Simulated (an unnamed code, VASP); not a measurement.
**Cross-check of Si (generalised stacking fault on (111) of Si (shuffle set)) between VASP and the unnamed code**

Aim: how closely do two programs agree when they are given the same cell, functional and k mesh? The cell is taken from a series of runs on this material, whose earlier steps may have relaxed, scaled, displaced or heated it; both programs get it as it stands. Other levels of theory on this material are compared in a session of their own.

Method: plane waves, with VASP 6.6.1 beside it; PBEsol, in the unnamed code.

### Step 1. Starting point

The cell holds 16 atoms: 16 Si. Cell: a = 3.867 Å, b = 3.867 Å, c = 25.385 Å, α = 85.3°, β = 84.9°, γ = 60.0°. It derives from Si. 64 atoms of Si, stacked on (1 1 1); one fault a cell: the periodic image above is shifted rigidly by 0.322 A along the in-plane vector of length 3.867 A (<110> type); atoms relaxed along the normal alone with the MACE-MP-0b2 potential. Lattice constants are starting values near those of PBE. Folded to one surface cell (a quarter of the atoms). The structure's axis is c.

### Step 2. VASP: single point, PBEsol

With cell and atoms fixed, the geometry can't cause a difference; cores, projectors, grids and the points listed under the comparison can.

Lines of VASP's logs that name or quote its potential files are left out.

File INCAR:

```
SYSTEM = Si
PREC = Accurate
ENCUT = 400
EDIFF = 1E-06
NELM = 120
ISMEAR = -1
SIGMA = 0.025
LREAL = .FALSE.
ALGO = Normal
GGA = PS
NBANDS = 48
LORBIT = 11
LWAVE = .FALSE.
LCHARG = .FALSE.
ISIF = 2
LASPH = .TRUE.
GGA_COMPAT = .FALSE.
EFERMI = MIDGAP
KPAR = 4
```

File POSCAR:

```
Si
1.0
    3.8671600000      0.0000000000      0.0000000000
    1.9335800000      3.3490600000      0.0000000000
    2.2558500000      1.1163500000     25.2602300000
Si
16
Direct
    0.8785600000      0.9028600000      0.2914600000
    0.5321100000      0.5590200000      0.3229300000
    0.4930500000      0.5277800000      0.4166900000
    0.1467000000      0.1840200000      0.4479400000
    0.1076300000      0.1527800000      0.5416900000
    0.7612800000      0.8090200000      0.5729400000
    0.7222200000      0.7777800000      0.6666900000
    0.3758600000      0.4340200000      0.6979400000
    0.3368000000      0.4027800000      0.7916900000
    0.9904400000      0.0590200000      0.8229400000
    0.9513800000      0.0277800000      0.9166900000
    0.6050300000      0.6840200000      0.9479400000
    0.5659600000      0.6527800000      0.0416900000
    0.2196100000      0.3090200000      0.0729400000
    0.1805500000      0.2777800000      0.1667000000
    0.8341000000      0.9339400000      0.1981700000
```

File KPOINTS:

```
Automatic mesh
0
Gamma
5 5 1
0 0 0
```

PAW data sets: Si (PBE family, release 64).

Launch:

```sh
> mpirun -np 4 vasp_std
```

Numbers of over 12 decimals in the logs are rounded to 6 here.

What it wrote:

```text
[banner, memory and clock lines left out]
running    4 mpi-ranks, on    1 nodes
 distrk:  each k-point on    1 cores,    4 groups
 distr:  one band on    1 cores,    1 groups

 POSCAR found type information on POSCAR Si
 POSCAR found :  1 types and      16 ions
|                                                                             |
|               ----> ADVICE to this user running VASP <----                  |
|                                                                             |
|     You enforced a specific xc type in the INCAR file but a different       |
|     [... a line on the potential file left out ...]
|     I HOPE YOU KNOW WHAT YOU ARE DOING!                                     |
|                                                                             |

 LDA part: xc-table for (Slater+PW92), standard interpolation
 POSCAR, INCAR and KPOINTS ok, starting setup
 FFT: planning ... GRIDC
 FFT: planning ... GRID_SOFT
 FFT: planning ... GRID
 WAVECAR not read
 entering main loop
       N       E                     dE             d eps       ncg     rms          rms(c)
DAV:   1     0.113830521901E+03    0.11383E+03   -0.20506E+04  1248   0.888E+02
DAV:   2    -0.824913825408E+02   -0.19632E+03   -0.18361E+03  1568   0.148E+02
DAV:   3    -0.931143162523E+02   -0.10623E+02   -0.10469E+02  1608   0.316E+01
DAV:   4    -0.933217931681E+02   -0.20748E+00   -0.20653E+00  1640   0.552E+00
DAV:   5    -0.933271901115E+02   -0.53969E-02   -0.53913E-02  1560   0.791E-01    0.137E+01
DAV:   6    -0.921398134981E+02    0.11874E+01   -0.55640E-01  1520   0.206E+00    0.824E+00
DAV:   7    -0.915947744705E+02    0.54504E+00   -0.11590E+00  1456   0.304E+00    0.489E-01
DAV:   8    -0.915974602402E+02   -0.26858E-02   -0.74309E-02  1496   0.887E-01    0.194E-01
DAV:   9    -0.915980403150E+02   -0.58007E-03   -0.16824E-03  1640   0.149E-01    0.157E-01
DAV:  10    -0.915983941717E+02   -0.35386E-03   -0.35001E-04  1504   0.634E-02    0.610E-02
DAV:  11    -0.915983905187E+02    0.36530E-05   -0.17116E-05  1576   0.150E-02    0.950E-03
DAV:  12    -0.915983909871E+02   -0.46837E-06   -0.15373E-06  1112   0.427E-03
   1 F= -.91598391E+02 E0= -.91598372E+02  d E =-.380496E-04
```

Hardware: 4 MPI ranks of Intel Xeon 6975P-C (Granite Rapids), shared host.

Parts of OUTCAR (step 2):

```text
ion  position               nearest neighbor table
   1  0.879  0.903  0.291-   2 2.37   2 2.37   2 2.37  16 2.38
   2  0.532  0.559  0.323-   3 2.37   1 2.37   1 2.37   1 2.37
   3  0.493  0.528  0.417-   4 2.37   4 2.37   4 2.37   2 2.37
   4  0.147  0.184  0.448-   3 2.37   5 2.37   3 2.37   3 2.37
   5  0.108  0.153  0.542-   6 2.37   4 2.37   6 2.37   6 2.37
   6  0.761  0.809  0.573-   5 2.37   7 2.37   5 2.37   5 2.37
   7  0.722  0.778  0.667-   8 2.37   8 2.37   6 2.37   8 2.37
   8  0.376  0.434  0.698-   7 2.37   7 2.37   9 2.37   7 2.37
   9  0.337  0.403  0.792-  10 2.37  10 2.37   8 2.37  10 2.37
  10  0.990  0.059  0.823-   9 2.37   9 2.37  11 2.37   9 2.37
  11  0.951  0.028  0.917-  12 2.37  10 2.37  12 2.37  12 2.37
  12  0.605  0.684  0.948-  11 2.37  13 2.37  11 2.37  11 2.37
  13  0.566  0.653  0.042-  14 2.37  12 2.37  14 2.37  14 2.37
  14  0.220  0.309  0.073-  13 2.37  13 2.37  13 2.37  15 2.37
  15  0.181  0.278  0.167-  14 2.37  16 2.37  16 2.37  16 2.37
  16  0.834  0.934  0.198-  15 2.37  15 2.37  15 2.37   1 2.38

  LATTYP: Found a triclinic cell.
 ALAT       =     3.8671600000
 B/A-ratio  =     1.0000002686
 C/A-ratio  =     6.5643306564
 COS(alpha) =     0.0063476517
 COS(beta)  =     0.0888643622
 COS(gamma) =     0.4999998657

 Subroutine GETGRP returns: Found  2 space group operations
 (whereof  1 operations were pure point group operations)

The static configuration has the point symmetry C_1 .
 The point group associated with its full space group is S_2 .

 Found     13 irreducible k-points:

   k-points           NKPTS =     13   k-points in BZ     NKDIM =     13   number of bands    NBANDS=     48

   dimension x,y,z NGX =    28 NGY =   28 NGZ =  168
   dimension x,y,z NGXF=    56 NGYF=   56 NGZF=  336

   ENCUT  =  400.0 eV  29.40 Ry    5.42 a.u.   6.31  6.31 41.40*2*pi/ulx,y,z

   NELECT =      64.0000    total number of electrons

 k-points in reciprocal lattice and weights: Automatic mesh
   0.00000000  0.00000000  0.00000000       0.040
   0.20000000  0.00000000 -0.00000000       0.080
   0.40000000  0.00000000 -0.00000000       0.080
   0.00000000  0.20000000  0.00000000       0.080
   0.20000000  0.20000000  0.00000000       0.080
   0.40000000  0.20000000  0.00000000       0.080
  -0.40000000  0.20000000  0.00000000       0.080
  -0.20000000  0.20000000  0.00000000       0.080
   0.00000000  0.40000000  0.00000000       0.080
   0.20000000  0.40000000  0.00000000       0.080
   0.40000000  0.40000000  0.00000000       0.080
  -0.40000000  0.40000000  0.00000000       0.080
  -0.20000000  0.40000000  0.00000000       0.080

 average (electrostatic) potential at core
       1 -83.2687       2 -83.2646       3 -83.2555       4 -83.2569       5 -83.2563
       6 -83.2562       7 -83.2562       8 -83.2562       9 -83.2562      10 -83.2562
      11 -83.2562      12 -83.2563      13 -83.2569      14 -83.2555      15 -83.2646
      16 -83.2687

 E-fermi :   5.8379

 k-point     1 :       0.0000    0.0000    0.0000
  band No.  band energies     occupation
    ...
     28       5.3095      2.00000
     29       5.3264      2.00000
     30       5.5371      1.99999
     31       5.5861      1.99992
     32       5.6674      1.99782
     33       6.9779      0.00000
     34       7.1036      0.00000
     35       7.1081      0.00000
     36       7.4698      0.00000
     37       7.4716      0.00000
    ...

 k-point     2 :       0.2000    0.0000   -0.0000
  band No.  band energies     occupation
    ...
     28       4.5664      2.00000
     29       4.7224      2.00000
     30       4.8502      2.00000
     31       4.9687      2.00000
     32       5.1349      2.00000
     33       6.9235      0.00000
     34       7.1183      0.00000
     35       7.2942      0.00000
     36       7.4674      0.00000
     37       7.8589      0.00000
    ...

 k-point     3 :       0.4000    0.0000   -0.0000
  band No.  band energies     occupation
    ...
     28       3.7645      2.00000
     29       3.8791      2.00000
     30       4.3503      2.00000
     31       4.4160      2.00000
     32       4.5567      2.00000
     33       6.0263      0.00106
     34       6.3647      0.00000
     35       6.6915      0.00000
     36       6.7198      0.00000
     37       6.7960      0.00000
    ...

  Total       -2.9188696     -2.7531572     -4.1867712      0.0179304     -0.0508721     -1.2301477
  in kB      -14.2946294    -13.4830835    -20.5039455      0.0878107     -0.2491367     -6.0244231
  external PRESSURE =     -16.0938861 kB  Pullay stress =       0.0000000 kB

  energy-cutoff  :      400.00
  volume of cell :      327.15
      direct lattice vectors                 reciprocal lattice vectors
     3.867160000  0.000000000  0.000000000     0.258587697 -0.149295623 -0.016495055
     1.933580000  3.349060000  0.000000000     0.000000000  0.298591246 -0.013195934
     2.255850000  1.116350000 25.260230000     0.000000000  0.000000000  0.039587921

 POSITION                                       TOTAL-FORCE (eV/Angst)
 -----------------------------------------------------------------------------------
      5.80077      3.34910      7.36235        -0.319359      0.008854      0.001218
      3.86715      2.23269      8.15729         0.082445     -0.009763     -0.031919
      3.86720      2.23274     10.52569        -0.078820     -0.003081      0.012237
      1.93362      1.11635     11.31507         0.012824      0.000267     -0.013635
      1.93361      1.11639     13.68321        -0.015120     -0.000819      0.013231
      5.80076      3.34906     14.47260         0.003626      0.000410     -0.012520
      5.80079      3.34909     16.84074        -0.003915     -0.000467      0.012703
      3.86717      2.23270     17.63012         0.001751      0.000376     -0.012599
      3.86720      2.23274     19.99827        -0.001751     -0.000376      0.012599
      5.80074      1.11635     20.78765         0.003915      0.000467     -0.012703
      5.80077      1.11638     23.15580        -0.003626     -0.000410      0.012520
      5.80077      3.34906     23.94518         0.015120      0.000819     -0.013231
      3.54491      2.23274      1.05310        -0.012824     -0.000267      0.013635
      1.61132      1.11635      1.84248         0.078820      0.003081     -0.012237
      1.61138      1.11640      4.21088        -0.082445      0.009763      0.031919
      5.47849      3.34905      5.00582         0.319359     -0.008854     -0.001218
 -----------------------------------------------------------------------------------
    total drift:                               -0.000001      0.000001     -0.000019

  FREE ENERGIE OF THE ION-ELECTRON SYSTEM (eV)
  ---------------------------------------------------
  free  energy   TOTEN  =       -91.5983909871 eV

  energy  without entropy=      -91.5983529375  energy(sigma->0) =      -91.59837196

 total charge
# of ion       s       p       d       tot
------------------------------------------
    1        0.750   0.924   0.000   1.674
    2        0.750   0.925   0.000   1.675
    3        0.750   0.928   0.000   1.677
    4        0.749   0.928   0.000   1.677
    5        0.749   0.928   0.000   1.677
    6        0.749   0.928   0.000   1.677
    7        0.749   0.928   0.000   1.677
    8        0.749   0.928   0.000   1.677
    9        0.749   0.928   0.000   1.677
   10        0.749   0.928   0.000   1.677
   11        0.749   0.928   0.000   1.677
   12        0.749   0.928   0.000   1.677
   13        0.749   0.928   0.000   1.677
   14        0.750   0.928   0.000   1.677
   15        0.750   0.925   0.000   1.675
   16        0.750   0.924   0.000   1.674
--------------------------------------------------
tot         11.993  14.833   0.000  26.826

[... 3 further parts left out ...]
```

The run ends at a pressure of -1.61 GPa, with forces up to 0.32 eV/Å.

### Step 3. The unnamed code: single point, PBEsol

The unnamed code runs on its default PAW (the set named soft_2) files.

The same cell, functional, mesh and smearing now go to the unnamed code, which takes its cutoff from its data sets.

File input.yaml:

```yaml
crystal:
  lattice:
    - [3.86716, 0.0, 0.0]
    - [1.93358, 3.34906, 0.0]
    - [2.25585, 1.11635, 25.26023]
  atoms:
    - { symbol: Si, position: [0.87856, 0.90286, 0.29146] }
    - { symbol: Si, position: [0.53211, 0.55902, 0.32293] }
    - { symbol: Si, position: [0.49305, 0.52778, 0.41669] }
    - { symbol: Si, position: [0.1467, 0.18402, 0.44794] }
    - { symbol: Si, position: [0.10763, 0.15278, 0.54169] }
    - { symbol: Si, position: [0.76128, 0.80902, 0.57294] }
    - { symbol: Si, position: [0.72222, 0.77778, 0.66669] }
    - { symbol: Si, position: [0.37586, 0.43402, 0.69794] }
    - { symbol: Si, position: [0.3368, 0.40278, 0.79169] }
    - { symbol: Si, position: [0.99044, 0.05902, 0.82294] }
    - { symbol: Si, position: [0.95138, 0.02778, 0.91669] }
    - { symbol: Si, position: [0.60503, 0.68402, 0.94794] }
    - { symbol: Si, position: [0.56596, 0.65278, 0.04169] }
    - { symbol: Si, position: [0.21961, 0.30902, 0.07294] }
    - { symbol: Si, position: [0.18055, 0.27778, 0.1667] }
    - { symbol: Si, position: [0.8341, 0.93394, 0.19817] }
kpoints:
  mp_grid: { grid: [5, 5, 1] }
hamiltonian:
  xc: pbesol
scf:
  occupations: { method: fermi_dirac, width: 0.025 }
output:
  forces: true
```

Launch:

```sh
> dft run input.yaml --threads 4 --pin off --max-ram 8192MiB --backend cpu --events-out ev --progress --plain --runs-dir out
```

What it wrote:

```text
Engine: dft, x86_64-unknown-linux-gnu
Pseudopotentials: kind: paw
Pseudopotential: Si, paw, valence charge 4, recommended cutoff 420 eV (normal), Si.paw
Functional definition: PBEsol
  exchange = pbesol_x
  correlation = pbesol_c
Crystal: 16 atoms, lattice volume = 327.154 Å³
Basis set: ecut = 420 eV, 6445 PW (Γ), exchange–correlation on 54×54×360 points (8 copies of the dense FFT grid, shifted against one another)
Bands: 48, of which v1, the nominal top of the filled ones, is band 32 counted from 1 (31 counted from 0)
Symmetry: 2 space group operations
Space group: P-1 (ITA 2), of the structure as read, at distance tolerance 6.9e-5 Å
k-points: 13 of 25
Non-local potential: Si, projectors of the file, l = 0: 2, l = 1: 2, l = 2: 2
PAW form: soft (Blöchl's): semilocal exchange-correlation on the pseudo side does not see the compensation charge
PAW frozen core: Si, regenerated for the run's functional, and the local potential with it (the file was generated under x = pbe(κ = 0.804, μ = 0.219515), c = pbe(β = 0.066725))
PAW one-centre angular grid: Si, 110 points (default); XC on 64 Gauss nodes
Initial density: superposition of atomic densities (neutral atoms: chi_scale 0, normalization atom), corrected by the library's trained network
Initial wavefunctions: pseudopotential atomic-orbital guess
Functional: x = pbesol(κ = 0.804, μ = 0.123457), c = pbesol(β = 0.046)
SCF iter   1: F=—  HF=-9943.530049 eV  |F-HF|=—  |Δ(HF+E_count)|=         —  Δρ=2.64e-3  dr2=2.59e-2  ethr=1.77e-3  ⟨swp⟩=7.5  Hψ=3238  notcnv=0  defer=12
preconditioner: auto → Resta (q_TF=auto, 2.079 Å⁻¹)  ε∞=5.5  [insulator: Δε(μ)=0.345 eV  Ē_g=7.758 eV  σ=0.025 eV  W_gap=1.00  n_scr=60 (ndim 8)  ℏωp=16.4 eV  f_vac=0.000  D(μ)=0.01/eV (n_scr^D=0)  ε∞_Penn≈5.5]
SCF iter   2: F=—  HF=-9943.527947 eV  |F-HF|=—  |Δ(HF+E_count)|=   2.10e-3  Δρ=1.45e-3  dr2=8.47e-3  ethr=4.05e-5  ⟨swp⟩=1.8  Hψ=828  notcnv=0  defer=78
SCF iter   3: F=—  HF=-9943.526679 eV  |F-HF|=—  |Δ(HF+E_count)|=   1.27e-3  Δρ=1.79e-4  dr2=1.82e-4  ethr=1.32e-5  ⟨swp⟩=2.2  Hψ=929  notcnv=0  defer=22
automatic band count: iteration 3 solves 43 bands in place of 48: the levels show a gap, and the empty bands left out lie too high to hold charge; the band table lists the bands solved (type scf.n_extra_bands for more)
SCF iter   4: F=—  HF=-9943.526762 eV  |F-HF|=—  |Δ(HF+E_count)|=   8.29e-5  Δρ=6.12e-5  dr2=8.92e-6  ethr=2.85e-7  ⟨swp⟩=2.3  Hψ=894  notcnv=0  defer=22
SCF iter   5: F=—  HF=-9943.526793 eV  |F-HF|=—  |Δ(HF+E_count)|=   3.06e-5  Δρ=1.13e-5  dr2=3.60e-7  ethr=1.39e-8  ⟨swp⟩=2.8  Hψ=924  notcnv=0  defer=22
SCF iter   6: F=-9943.526793 eV  HF=-9943.526793 eV  |F-HF|=5.21e-9  |Δ(HF+E_count)|=   2.48e-8  Δρ=1.61e-6  dr2=1.31e-8  ethr=1.56e-10  ⟨swp⟩=4.1  Hψ=1869  notcnv=0
SCF 1 converged in 6 iterations: F = -9943.526793 eV  dr2 = 1.31e-8
  greatest PAW one-centre occupation: 0.634 electrons in one spin orbital (limit 2), on the Si atom at site 14 (counted from 0), in its partial waves of l = 0
SCF converged after 6 iterations
Free energy (F): -9943.526793 eV
Harris-Foulkes:  -9943.526793 eV  (|F-HF|=5.21e-9)
Internal energy: -9943.526758 eV  (E = F + TS)
E sigma→0 (E₀):  -9943.526775 eV
Entropy (-TS):   -0.000035 eV (-0.002 meV/atom)
Fermi energy:    6.223901 eV
--- Per-component energies (eV) ---
  E_band       = 60.907745
  E_kinetic    = 639.881776
  E_local      = -447.080641  (includes V_loc(G=0)·N_el)
  E_nonlocal   = 414.523089
  E_hartree    = 119.344570
  E_xc         = -872.228447
  E_vxc        = -745.951580  (∫ρ·V_xc dr)
  E_paw        = -7982.698186  (= ΣΔE_a)
  E_vpaw       = -39.152470  (= ΣTr[D̂ρ^β])
  E_aug_tail   = 0.000099  (compensation charges beyond the density's cutoff)
  E_ewald      = -1815.773988
  E_core_change = 0.504971  (= ΣΔE_core)
  E_smearing   = -0.000035  (= −TS)
  E_closure    = -0.000000  (closes the sum)
  Σ components = -9943.526793   (vs F -9943.526793, Δ=0.00e0)
--- Forces (eV/Å), atoms counted from 1 ---
  atom   1  Si    -0.32049275     0.00874791     0.00184532
  atom   2  Si     0.08301223    -0.00975405    -0.03172710
  atom   3  Si    -0.07868110    -0.00308078     0.01239560
  atom   4  Si     0.01296745     0.00024983    -0.01377236
  atom   5  Si    -0.01508343    -0.00081806     0.01333637
  atom   6  Si     0.00363920     0.00039747    -0.01271403
  atom   7  Si    -0.00388792    -0.00044902     0.01285168
  atom   8  Si     0.00175447     0.00036811    -0.01278864
  atom   9  Si    -0.00175447    -0.00036811     0.01278864
  atom  10  Si     0.00388792     0.00044902    -0.01285168
  atom  11  Si    -0.00363920    -0.00039747     0.01271403
  atom  12  Si     0.01508343     0.00081806    -0.01333637
  atom  13  Si    -0.01296745    -0.00024983     0.01377236
  atom  14  Si     0.07868110     0.00308078    -0.01239560
  atom  15  Si    -0.08301223     0.00975405     0.03172710
  atom  16  Si     0.32049275    -0.00874791    -0.00184532
  max |Σ_I F_I| component: 5.55e-17 eV/Å
```

It took 2.2 s on 4 threads of Intel Xeon Platinum 8488C (Sapphire Rapids), shared host; peak memory 0.89 GiB.

### Step 4. Comparison

Known differences besides the potentials themselves: the cutoff is 420 eV in the unnamed code and 400 eV in VASP; the unnamed code makes its cores anew for this functional, VASP keeps those of its PBE data sets. Total energies have different zeros and are not compared.

The two programs side by side:

| quantity | unnamed code | VASP | difference |
| --- | --- | --- | --- |
| gap on the k mesh (eV) | 0.364 | 0.359 | +0.005 |

Forces on 7 of the 16 atoms, those with the largest forces and the largest differences (eV/Å; atoms numbered as in POSCAR):

| atom | unnamed code x, y, z | VASP x, y, z |
| --- | --- | --- |
| Si1 | -0.320, 0.009, 0.002 | -0.319, 0.009, 0.001 |
| Si2 | 0.083, -0.010, -0.032 | 0.082, -0.010, -0.032 |
| Si3 | -0.079, -0.003, 0.012 | -0.079, -0.003, 0.012 |
| Si12 | 0.015, 0.001, -0.013 | 0.015, 0.001, -0.013 |
| Si14 | 0.079, 0.003, -0.012 | 0.079, 0.003, -0.012 |
| Si15 | -0.083, 0.010, 0.032 | -0.082, 0.010, 0.032 |
| Si16 | 0.320, -0.009, -0.002 | 0.319, -0.009, -0.001 |

The forces differ by 0.3 meV/Å r.m.s., which is 0.4 % of the r.m.s. force of 0.070 eV/Å (both taken over all components). A gap on the mesh is an upper bound, since the band edges may lie between its points.

### Step 5. Summary of results

```
r.m.s. force difference (single point, PBEsol) : 0.31 meV/Å
```

**Reading.** The r.m.s. force difference is 0.31 meV/Å (single point, PBEsol), within the 12 meV/Å picked in this series as the mark of a large difference. 12 further pairs of this series are not shown here. Such differences can come from data sets, numerical settings and the points named under the comparisons, not from the functional's error against experiment.

[Lines on the potential files, build, host, timing and source positions are cut from VASP's logs without a mark.]

[Logs are printed without paths, hosts, clocks, repeated set-up lines and the standing remarks that a program may print on its own settings, such as how far it seeks lower states.]

[Hosts, paths, dates, database ids (printed as entryN), source tags and the programs' standing remarks are cut or masked in the printed files.]

[VASP runs that did not converge can be left out without a line of their own.]
